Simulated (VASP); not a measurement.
Given:

```
SnS2
1.0
    3.66609     0.00000     0.00000
   -1.83305     3.17493     0.00000
    0.00000     0.00000     5.89826
Sn S
1 2
Direct
  0.00000   0.00000   0.00000
  0.66667   0.33333   0.75193
  0.33333   0.66667   0.24807
```

Method: r2SCAN+rVV10 with spin-orbit coupling, VASP's PBE PAW potentials (set 64) (plane waves; VASP). Settings: 400 eV cut-off, 6×6×4 Γ-centred mesh, Gaussian smearing of 0.050 eV, potentials Sn_d S.

The path is coarsely sampled, so an indirect gap can come out somewhat too large.

Estimate the energy per atom (σ→0), band gap (over mesh and band path) with the smallest direct gap where there is one.

| Property | Value |
|---|---|
| band gap (over mesh and band path) | 1.71 eV |
| smallest direct gap (over mesh and band path) | 2.24 eV |
| energy per atom (σ→0) | -13.879 eV/atom |

The absolute energy has meaning only against runs of the same code, potentials and settings.

The structure comes from a measured SnS2 entry (P-3m1) of the Crystallography Open Database, whose conditions weren't checked. It was relaxed first.
